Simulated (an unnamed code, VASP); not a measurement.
# Cross-check of SiC (SiC, wurtzite, strained to SiC (0001)) between VASP and the unnamed code

Wanted: the spread between two codes on one cell, functional and k mesh. Of the first pair: The structure shown is the end of the unnamed-code relaxation below.

Main program and level: unnamed code; plane waves, with VASP 6.6.1 beside it; PBE and PBEsol.

### Step 1. Set-up

It takes space group P6_3mc (No. 186, hexagonal). The conventional cell has a = 3.079 Å, b = 3.079 Å, c = 5.079 Å, α = 90.00°, β = 90.00°, γ = 120.00°. Nearest to Si lie 4 C at 1.89 to 1.91 Å. Nearest to C lie 4 Si at 1.89 to 1.91 Å. Farther neighbours are not listed.

### Step 2. The unnamed code: relaxation, PBE

The unnamed code runs on its default PAW (the set named soft_2) files.

This run makes the geometry at which the two programs are then compared.

Input file input.yaml:

```yaml
crystal:
  lattice:
    - [3.079, 0.0, 0.0]
    - [-1.5395, 2.6664922183, 0.0]
    - [0.0, 0.0, 5.053]
  atoms:
    - { symbol: Si, position: [0.3333333333, 0.6666666667, 0.0] }
    - { symbol: C, position: [0.3333333333, 0.6666666667, 0.375] }
    - { symbol: Si, position: [0.6666666667, 0.3333333333, 0.5] }
    - { symbol: C, position: [0.6666666667, 0.3333333333, 0.875] }
hamiltonian:
  xc: pbe
kpoints:
  mp_grid: { grid: [12, 12, 6] }
scf:
  occupations: { method: fixed }
  convergence: { dr2_threshold: 1.0e-09 }
output:
  eigenvalues: true
relax:
  cell: { fix: [a, b, alpha, beta, gamma] }
  f_tol: 0.01
  max_steps: 40
checkpoint:
  write: other_face.b.run
  compress: false
  write_wavefunctions: false
```

The run is started by

```bash
> dft run input.yaml --threads 4 --pin off --max-ram 8192MiB --backend cpu --events-out ev --progress --plain --runs-dir out
```

Numbers of over 12 decimals in the logs are rounded to 6 here.

The log of the run:

```text
Warning: relax.cell: scf.convergence.dr2_threshold = 1e-9 eV is looser than the 4e-10 eV advised for a relaxation that steers and ends on the stress (1e-10 eV for each atom of the cell: 4). What an SCF threshold leaves in a stress goes as its square root, and in the free energy as the threshold itself, and one threshold admits the most on a small cell: [figures from the program's tests cut] Set scf.convergence.dr2_threshold to 4e-10 eV or tighter. The threshold is an SCF's pass mark: one that does not reach it within its budget of iterations ends unconverged, or closes short of it on a stop that the run arms, and scf.convergence.dr2_threshold's page says what that costs each kind of run
Engine: dft, aarch64-unknown-linux-gnu
Pseudopotentials: kind: paw
Pseudopotential: Si, paw, valence charge 4, recommended cutoff 420 eV (normal), Si.paw
Pseudopotential: C, paw, valence charge 4, recommended cutoff 420 eV (normal), C.paw
Functional definition: PBE
  parameter kappa = 0.804
  parameter beta = 0.066725
  exchange = pbe_x(kappa = kappa, mu = beta*pi^2/3)
  correlation = pbe_c(beta = beta)
Crystal: 4 atoms, lattice volume = 41.486 Å³
Basis set: ecut = 420 eV, 785 PW (Γ), exchange–correlation on 48×48×72 points (8 copies of the dense FFT grid, shifted against one another)
Bands: 12, of which v1, the nominal top of the filled ones, is band 8 counted from 1 (7 counted from 0)
Symmetry: 12 space group operations
Space group: P63mc (ITA 186), of the structure as read, at distance tolerance 3.5e-5 Å
k-points: 76 of 864 (time reversal used)
Non-local potential: Si, projectors of the file, l = 0: 2, l = 1: 2, l = 2: 2
Non-local potential: C, projectors of the file, l = 0: 2, l = 1: 2, l = 2: 1
PAW form: soft (Blöchl's): semilocal exchange-correlation on the pseudo side does not see the compensation charge
PAW one-centre angular grid: Si, 110 points (default); XC on 64 Gauss nodes
PAW one-centre angular grid: C, 110 points (default); XC on 64 Gauss nodes
Initial density: superposition of atomic densities (neutral atoms: chi_scale 0, normalization atom), corrected by the library's trained network
Initial wavefunctions: pseudopotential atomic-orbital guess
Functional: x = pbe(κ = 0.804, μ = 0.219515), c = pbe(β = 0.066725)
SCF iter   1: F=—  HF=-1774.304382 eV  |F-HF|=—  |Δ(HF+E_count)|=         —  Δρ=2.59e-3  dr2=2.95e-3  ethr=1.77e-3  ⟨swp⟩=4.3  Hψ=5273  notcnv=0  defer=146
preconditioner: auto → none  [insulator: Δε(μ)=2.228 eV  Ē_g=11.888 eV  n_scr=2 (ndim 8)  ℏωp=23.1 eV  f_vac=0.000  ε∞_Penn≈4.8]
SCF iter   2: F=—  HF=-1774.304228 eV  |F-HF|=—  |Δ(HF+E_count)|=   1.54e-4  Δρ=9.27e-4  dr2=2.16e-4  ethr=1.84e-5  ⟨swp⟩=2.4  Hψ=2271  notcnv=0  defer=149
SCF iter   3: F=—  HF=-1774.304252 eV  |F-HF|=—  |Δ(HF+E_count)|=   2.40e-5  Δρ=3.99e-4  dr2=2.64e-5  ethr=1.35e-6  ⟨swp⟩=2.0  Hψ=1395  notcnv=0  defer=136
SCF iter   4: F=—  HF=-1774.304314 eV  |F-HF|=—  |Δ(HF+E_count)|=   6.15e-5  Δρ=6.86e-5  dr2=8.68e-7  ethr=1.65e-7  ⟨swp⟩=2.5  Hψ=1492  notcnv=0  defer=9
SCF iter   5: F=—  HF=-1774.304314 eV  |F-HF|=—  |Δ(HF+E_count)|=   8.16e-7  Δρ=5.28e-6  dr2=4.46e-9  ethr=5.42e-9  ⟨swp⟩=2.1  Hψ=1498  notcnv=0
SCF iter   6: F=-1774.304314 eV  HF=-1774.304314 eV  |F-HF|=2.03e-10  |Δ(HF+E_count)|=   1.32e-8  Δρ=8.43e-7  dr2=1.76e-10  ethr=6.25e-12  ⟨swp⟩=6.5  Hψ=4823  notcnv=0
SCF 1 converged in 6 iterations: F = -1774.304314 eV  dr2 = 1.76e-10
  greatest PAW one-centre occupation: 0.645 electrons in one spin orbital (limit 2), on the C atom at site 3 (counted from 0), in its partial waves of l = 0
relax step   1: F+E_penalty+E_count = -1774.30431445 eV  Δ(F+E_penalty+E_count) = +0.000e0 eV  max|allowed force component| = 7.409e-2 eV/Å  Δτ_max = 0.0000 Å  P = +2.752 GPa  Ω = 41.486 Å³  fix = [a, b, alpha, beta, gamma]  reactions: a +2.612, b +2.612 GPa  (6 SCF iters, accepted)
[...]
relax step   2: F+E_penalty+E_count = -1774.30568408 eV  Δ(F+E_penalty+E_count) = -1.370e-3 eV  max|allowed force component| = 7.243e-2 eV/Å  Δτ_max = 0.0009 Å  P = +1.916 GPa  Ω = 41.641 Å³  energy of the carried Pulay correction = -2.796e-4 eV  fix = [a, b, alpha, beta, gamma]  reactions: a +2.398, b +2.398 GPa  (6 SCF iters, accepted)
[...]
relax step   3: F+E_penalty+E_count = -1774.30591087 eV  Δ(F+E_penalty+E_count) = -2.268e-4 eV  max|allowed force component| = 3.856e-2 eV/Å  Δτ_max = 0.0006 Å  P = +1.657 GPa  Ω = 41.690 Å³  energy of the carried Pulay correction = -3.688e-4 eV  fix = [a, b, alpha, beta, gamma]  reactions: a +2.403, b +2.403 GPa  (5 SCF iters, accepted)
[...]
relax step   4: F+E_penalty+E_count = -1774.30597910 eV  Δ(F+E_penalty+E_count) = -6.823e-5 eV  max|allowed force component| = 6.505e-3 eV/Å  Δτ_max = 0.0009 Å  P = +1.626 GPa  Ω = 41.697 Å³  energy of the carried Pulay correction = -3.811e-4 eV  fix = [a, b, alpha, beta, gamma]  reactions: a +2.462, b +2.462 GPa  (5 SCF iters, accepted)
[...]
relax step   5: F+E_penalty+E_count = -1774.30639041 eV  Δ(F+E_penalty+E_count) = -4.113e-4 eV  max|allowed force component| = 6.556e-3 eV/Å  Δτ_max = 0.0000 Å  P = +1.642 GPa  Ω = 41.697 Å³  fix = [a, b, alpha, beta, gamma]  reactions: a +2.472, b +2.472 GPa  stress off target by 1.79e-2 GPa on what of the cell is left free  SCF on the basis re-selected at this cell (its energy is not comparable with the rows above)  (4 SCF iters)
basis re-selected at this cell: Δ(F+E_penalty+E_count) = -4.113e-4 eV, ΔP = +0.016 GPa vs the last step (what re-selecting the basis moved, of the pressure what is left beyond the Pulay correction that the steps carried, after the strain that the cell walked since its last selection, with what the two solves' SCF thresholds leave and, on support functions, any second-order correction that the steps lacked; it is no m [...]
SCF converged after 4 iterations
Free energy (F): -1774.306390 eV
Harris-Foulkes:  -1774.306390 eV  (|F-HF|=1.86e-11)
Internal energy: -1774.306390 eV  (E = F + TS)
E sigma→0 (E₀):  -1774.306390 eV
Fermi energy:    9.544622 eV
--- Per-component energies (eV) ---
  E_band       = 56.259640
  E_kinetic    = 270.758693
  E_local      = -211.442214  (includes V_loc(G=0)·N_el)
  E_nonlocal   = 103.472391
  E_hartree    = 65.148588
  E_xc         = -210.808411
  E_vxc        = -218.484364  (∫ρ·V_xc dr)
  E_paw        = -1224.094114  (= ΣΔE_a)
  E_vpaw       = -18.342125  (= ΣTr[D̂ρ^β])
  E_aug_tail   = 0.000025  (compensation charges beyond the density's cutoff)
  E_ewald      = -567.341348
  E_smearing   = -0.000000  (= −TS)
  E_closure    = 0.000000  (closes the sum)
  Σ components = -1774.306390   (vs F -1774.306390, Δ=0.00e0)
--- Forces (eV/Å), atoms counted from 1 ---
  atom   1  Si     0.00000000    -0.00000000    -0.00655331
  atom   2  C      0.00000000    -0.00000000     0.00655808
  atom   3  Si    -0.00000000     0.00000000    -0.00655331
  atom   4  C      0.00000000     0.00000000     0.00655808
  max |Σ_I F_I| component: 9.54e-6 eV/Å
--- Stress (GPa, compression-positive) ---
        2.472151       0.000000      -0.000000
        0.000000       2.472151       0.000000
       -0.000000       0.000000      -0.017896
  P = ⅓ Tr σ = 1.6421 GPa (16.421 kbar)
--- Band table (eV; the first three rows and the last of 76) ---
  k-point 0: bands = [... 4 lower, 8.2549, 9.3840, 9.5446, 9.5446, 14.3436, 15.5617, 16.1942, 16.1942]
  k-point 1: bands = [... 4 lower, 8.3293, 8.6411, 9.4437, 9.4437, 14.4671, 16.1265, 16.2421, 16.2421]
  k-point 2: bands = [... 4 lower, 8.5396, 8.5396, 9.1806, 9.1806, 14.8318, 16.1472, 16.4469, 16.4469]
  k-point 75: bands = [... 4 lower, 3.9328, 3.9328, 7.7702, 7.7702, 14.5225, 14.5225, 15.4873, 15.4873]
--- Relaxed structure (4 steps of the walk, 4 accepted, 1 SCFs on fresh bases) ---
  F+E_penalty+E_count = -1774.30639041 eV   max|allowed force component| = 6.556e-3 eV/Å   (the final SCF, on the basis selected at the relaxed cell)
  cell:  # Å, volume = 41.6974 Å³
    - [3.079000, 0, 0]
    - [-1.539500, 2.666492, 0]
    - [0, 0, 5.078772]
  atoms:
    - { symbol: Si, position: [0.333333, 0.666667, -0.00011196] }
    - { symbol: C, position: [0.333333, 0.666667, 0.375112] }
    - { symbol: Si, position: [0.666667, 0.333333, 0.499888] }
    - { symbol: C, position: [0.666667, 0.333333, 0.875112] }
```

Run time: 5.9 s. Hardware: 4 threads of Arm Neoverse V1, shared host; peak memory 0.37 GiB.

### Step 3. VASP: single point, PBE, cell relaxed in part, pair 1

The same cell, functional and mesh now go to VASP, with its own data sets.

Lines of VASP's logs that name or quote its potential files are left out.

Input file INCAR:

```
SYSTEM = SiC
PREC = Accurate
ENCUT = 600
EDIFF = 1E-06
NELM = 120
ISMEAR = 0
SIGMA = 0.01
LREAL = .FALSE.
ALGO = Normal
GGA = PE
NBANDS = 14
LORBIT = 11
LWAVE = .FALSE.
LCHARG = .FALSE.
ISIF = 2
LASPH = .TRUE.
GGA_COMPAT = .FALSE.
EFERMI = MIDGAP
KPAR = 2
```

Input file POSCAR:

```
SiC
1.0
    3.0790000000      0.0000000000      0.0000000000
   -1.5395000000      2.6664922183      0.0000000000
    0.0000000000      0.0000000000      5.0787718553
Si C
2 2
Direct
    0.3333333333      0.6666666667      0.9998880401
    0.6666666667      0.3333333333      0.4998880401
    0.3333333333      0.6666666667      0.3751119599
    0.6666666667      0.3333333333      0.8751119599
```

Input file KPOINTS:

```
Automatic mesh
0
Gamma
12 12 6
0 0 0
```

PAW data sets: Si and C (PBE family, release 64).

The run is started by

```bash
> mpirun -np 2 vasp_std
```

The log of the run:

```text
[banner, memory and clock lines left out]
running    2 mpi-ranks, on    1 nodes
 distrk:  each k-point on    1 cores,    2 groups
 distr:  one band on    1 cores,    1 groups

 POSCAR found type information on POSCAR SiC
 POSCAR found :  2 types and       4 ions
 LDA part: xc-table for (Slater+PW92), standard interpolation
 POSCAR, INCAR and KPOINTS ok, starting setup
 FFT: planning ... GRIDC
 FFT: planning ... GRID_SOFT
 FFT: planning ... GRID
 WAVECAR not read
 entering main loop
       N       E                     dE             d eps       ncg     rms          rms(c)
DAV:   1     0.359428581252E+02    0.35943E+02   -0.79314E+03  2128   0.115E+03
DAV:   2    -0.305497969506E+02   -0.66493E+02   -0.59689E+02  2922   0.183E+02
DAV:   3    -0.337568850237E+02   -0.32071E+01   -0.31882E+01  2968   0.383E+01
DAV:   4    -0.337890089014E+02   -0.32124E-01   -0.32117E-01  2356   0.455E+00
DAV:   5    -0.337894211567E+02   -0.41226E-03   -0.41221E-03  2968   0.492E-01    0.124E+01
DAV:   6    -0.302026649317E+02    0.35868E+01   -0.84790E+00  2728   0.178E+01    0.555E+00
DAV:   7    -0.301275814297E+02    0.75084E-01   -0.10557E+00  2938   0.634E+00    0.244E+00
DAV:   8    -0.301114451137E+02    0.16136E-01   -0.51611E-02  2470   0.153E+00    0.608E-01
DAV:   9    -0.301100571363E+02    0.13880E-02   -0.81089E-03  2782   0.634E-01    0.127E-01
DAV:  10    -0.301103371084E+02   -0.27997E-03   -0.85038E-04  2680   0.189E-01    0.575E-02
DAV:  11    -0.301103627255E+02   -0.25617E-04   -0.10328E-04  2488   0.774E-02    0.133E-02
DAV:  12    -0.301103639078E+02   -0.11823E-05   -0.51025E-06  2788   0.162E-02    0.358E-03
DAV:  13    -0.301103644289E+02   -0.52113E-06   -0.33161E-07  1598   0.425E-03
   1 F= -.30110364E+02 E0= -.30110364E+02  d E =0.000000E+00
```

Hardware: 2 MPI ranks of Intel Xeon 6975P-C (Granite Rapids), shared host.

Parts of OUTCAR (step 3):

```text
ion  position               nearest neighbor table
   1  0.333  0.667  1.000-   4 1.89   4 1.89   4 1.89   3 1.91   2 3.10   2 3.10   2 3.10   2 3.10
                             2 3.10   2 3.10
   2  0.667  0.333  0.500-   3 1.89   3 1.89   3 1.89   4 1.91   1 3.10   1 3.10   1 3.10   1 3.10
                             1 3.10   1 3.10
   3  0.333  0.667  0.375-   2 1.89   2 1.89   2 1.89   1 1.91
   4  0.667  0.333  0.875-   1 1.89   1 1.89   1 1.89   2 1.91

  LATTYP: Found a hexagonal cell.
 ALAT       =     3.0790000000
 C/A-ratio  =     1.6494874489

 Subroutine GETGRP returns: Found 12 space group operations
 (whereof  6 operations were pure point group operations)

The static configuration has the point symmetry C_3v.
 The point group associated with its full space group is C_6v.

 Found     76 irreducible k-points:

   k-points           NKPTS =     76   k-points in BZ     NKDIM =     76   number of bands    NBANDS=     14

   dimension x,y,z NGX =    28 NGY =   28 NGZ =   42
   dimension x,y,z NGXF=    56 NGYF=   56 NGZF=   84

   ENCUT  =  600.0 eV  44.10 Ry    6.64 a.u.   6.15  6.15 10.14*2*pi/ulx,y,z

   NELECT =      16.0000    total number of electrons

 k-points in reciprocal lattice and weights: Automatic mesh
   0.00000000  0.00000000  0.00000000       0.001
   0.08333333 -0.00000000  0.00000000       0.007
   0.16666667  0.00000000  0.00000000       0.007
   0.25000000 -0.00000000  0.00000000       0.007
   0.33333333  0.00000000  0.00000000       0.007
   0.41666667 -0.00000000  0.00000000       0.007
   0.50000000 -0.00000000  0.00000000       0.003
   0.08333333  0.08333333  0.00000000       0.007
   0.16666667  0.08333333  0.00000000       0.014
[...]
0.33333333  0.25000000  0.50000000       0.014
   0.33333333  0.33333333  0.50000000       0.002

 average (electrostatic) potential at core
       1 -80.4833       2 -80.4833       3 -44.8777       4 -44.8777

 E-fermi :   9.3068

 k-point     1 :       0.0000    0.0000    0.0000
  band No.  band energies     occupation
    ...
      4       6.8917      2.00000
      5       6.8917      2.00000
      6       8.0198      2.00000
      7       8.1820      2.00000
      8       8.1820      2.00000
      9      12.9869      0.00000
     10      14.2137      0.00000
     11      14.8292      0.00000
     12      14.8292      0.00000
     13      15.8416      0.00000
    ...

 k-point     2 :       0.0833   -0.0000    0.0000
  band No.  band energies     occupation
    ...
      4       6.2089      2.00000
      5       6.6818      2.00000
      6       7.7167      2.00000
      7       7.9453      2.00000
      8       8.1137      2.00000
      9      13.3927      0.00000
     10      14.2640      0.00000
     11      14.7789      0.00000
     12      15.0769      0.00000
     13      16.0384      0.00000
    ...

 k-point     3 :       0.1667    0.0000    0.0000
  band No.  band energies     occupation
    ...
      4       4.7235      2.00000
      5       6.2068      2.00000
      6       6.5970      2.00000
      7       7.6717      2.00000
      8       7.8899      2.00000
      9      13.0472      0.00000
     10      14.7829      0.00000
     11      15.2463      0.00000
     12      15.4467      0.00000
     13      15.6014      0.00000
    ...

  Total        0.5942876      0.5942876     -0.0544035      0.0000000      0.0000000      0.0000000
  in kB       22.8348687     22.8348687     -2.0903965      0.0000000      0.0000000      0.0000000
  external PRESSURE =      14.5264470 kB  Pullay stress =       0.0000000 kB

  energy-cutoff  :      600.00
  volume of cell :       41.70
      direct lattice vectors                 reciprocal lattice vectors
     3.079000000  0.000000000  0.000000000     0.324780773  0.187512267  0.000000000
    -1.539500000  2.666492218  0.000000000     0.000000000  0.375024533  0.000000000
     0.000000000  0.000000000  5.078771855     0.000000000  0.000000000  0.196897996

 POSITION                                       TOTAL-FORCE (eV/Angst)
 -----------------------------------------------------------------------------------
     -0.00000      1.77766      5.07820        -0.000000      0.000000     -0.006734
      1.53950      0.88883      2.53882         0.000000     -0.000000     -0.006734
     -0.00000      1.77766      1.90511         0.000000     -0.000000      0.006734
      1.53950      0.88883      4.44449        -0.000000      0.000000      0.006734
 -----------------------------------------------------------------------------------
    total drift:                               -0.000000      0.000000     -0.000209

  FREE ENERGIE OF THE ION-ELECTRON SYSTEM (eV)
  ---------------------------------------------------
  free  energy   TOTEN  =       -30.1103644289 eV

  energy  without entropy=      -30.1103644289  energy(sigma->0) =      -30.11036443

 total charge
# of ion       s       p       d       tot
------------------------------------------
    1        0.708   0.962   0.000   1.670
    2        0.708   0.962   0.000   1.670
    3        0.835   1.704   0.000   2.540
    4        0.835   1.704   0.000   2.540
--------------------------------------------------
tot          3.086   5.332   0.000   8.418

[... 3 further parts left out ...]
```

The run ends at a pressure of 1.45 GPa, with forces up to 0.0067 eV/Å.

### Step 4. Comparison

Known differences besides the potentials themselves: fixed occupations in the unnamed code, narrow Gaussian smearing in VASP; the cutoff is 420 eV in the unnamed code and 600 eV in VASP; the unnamed code's pressure holds a Pulay correction, VASP's none. Total energies have different zeros and are not compared.

Compared:

```tsv
quantity	unnamed code	VASP	difference
pressure (GPa)	1.64	1.45	+0.19
gap on the k mesh (eV)	2.252	2.249	+0.003
```

A gap on the mesh is an upper bound, since the band edges may lie between its points.

### Step 5. The unnamed code: relaxation, PBEsol

This run makes the geometry at which the two programs are then compared. This pair takes another cell of the material, with 8 atoms against 4 for the pair before.

The structure compared here is the end of the unnamed-code relaxation.

input.yaml, the sections that differ from step 2:

```yaml
crystal:
  lattice:
    - [3.079, 0.0, 0.0]
    - [0.0, 5.053, 0.0]
    - [0.0, 0.0, 5.3329844365]
  atoms:
    - { symbol: Si, position: [0.0, 0.0, 0.0] }
    - { symbol: C, position: [0.0, 0.375, 0.0] }
    - { symbol: Si, position: [0.5, 0.5, 0.1666666667] }
    - { symbol: C, position: [0.5, 0.875, 0.1666666667] }
    - { symbol: Si, position: [0.5, 0.0, 0.5] }
    - { symbol: C, position: [0.5, 0.375, 0.5] }
    - { symbol: Si, position: [0.0, 0.5, 0.6666666667] }
    - { symbol: C, position: [0.0, 0.875, 0.6666666667] }
hamiltonian:
  xc: pbesol
kpoints:
  mp_grid: { grid: [10, 6, 6] }
checkpoint:
  write: sol.b.run
  compress: false
  write_wavefunctions: false
# scf, output, relax: as in step 2
```

The run is started by

```bash
> dft run input.yaml --threads 4 --pin off --max-ram 16384MiB --backend cpu --events-out ev --progress --plain --runs-dir out
```

The log of the run:

```text
[...]
Crystal: 8 atoms, lattice volume = 82.972 Å³
Basis set: ecut = 420 eV, 1607 PW (Γ), exchange–correlation on 48×72×72 points (8 copies of the dense FFT grid, shifted against one another)
Bands: 24, of which v1, the nominal top of the filled ones, is band 16 counted from 1 (15 counted from 0)
Symmetry: 8 space group operations
[...]
- [0.0, 0.0, 5.325548]
  atoms:
    - { symbol: Si, position: [0, -0.000347938, 2.517647601165461e-5] }
    - { symbol: C, position: [0, 0.375348, 0.000136675] }
    - { symbol: Si, position: [0.5, 0.499652, 0.166641] }
    - { symbol: C, position: [0.5, 0.875348, 0.166530] }
    - { symbol: Si, position: [0.5, -0.000347938, 0.500025] }
    - { symbol: C, position: [0.5, 0.375348, 0.500137] }
    - { symbol: Si, position: [0, 0.499652, 0.666641] }
    - { symbol: C, position: [0, 0.875348, 0.666530] }
[key lines of the parts left out:]
SCF converged after 3 iterations
Free energy (F): -3474.808755 eV
Fermi energy:    9.559901 eV
P = ⅓ Tr σ = -0.3607 GPa (-3.607 kbar)
```

The job ended after 19 s (4 threads of Arm Neoverse V1, shared host; peak memory 0.46 GiB).

(Continued in part 2 of 2.)

[Lines on the potential files, build, host, timing and source positions are cut from VASP's logs without a mark.]

[Logs are printed without paths, hosts, clocks, repeated set-up lines and the standing remarks that a program may print on its own settings, such as how far it seeks lower states.]

[Hosts, paths, dates, database ids (printed as entryN), source tags and the programs' standing remarks are cut or masked in the printed files.]

[VASP runs that did not converge can be left out without a line of their own.]
